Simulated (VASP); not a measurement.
Consider the following.

```yaml
crystal:
  lattice:
    - [3.86779, -0.03868, 0.00000]
    - [-0.03868, 3.86779, 0.00000]
    - [0.00000, 0.00000, 5.05264]
  atoms:
    - { symbol: Sn, position: [0.50000, 0.00000, 0.76982] }
    - { symbol: Sn, position: [0.00000, 0.50000, 0.23018] }
    - { symbol: O, position: [0.50000, 0.50000, 0.00000] }
    - { symbol: O, position: [0.00000, 0.00000, 0.00000] }
```

Level of theory: PBE GGA, VASP's PBE PAW potentials (set 64) (plane waves; VASP). Settings: 600 eV cut-off, 6×6×4 Γ-centred mesh, Gaussian smearing of 0.050 eV, potentials Sn_d O.

Without a dispersion term in the relaxation, distances and binding between the weakly bound layers, chains or molecules are unreliable, and so is what depends on them.

Problem. Give the stress tensor in GPa (positive for a compressed cell).

Solution. 
```
-0.02   1.48   0.00
 1.48  -0.02   0.00
 0.00   0.00  -0.07
```
The pressure is its mean diagonal, -0.03 GPa.

The compound is SnO in the litharge structure. This cell was strained or had an atom moved on purpose.
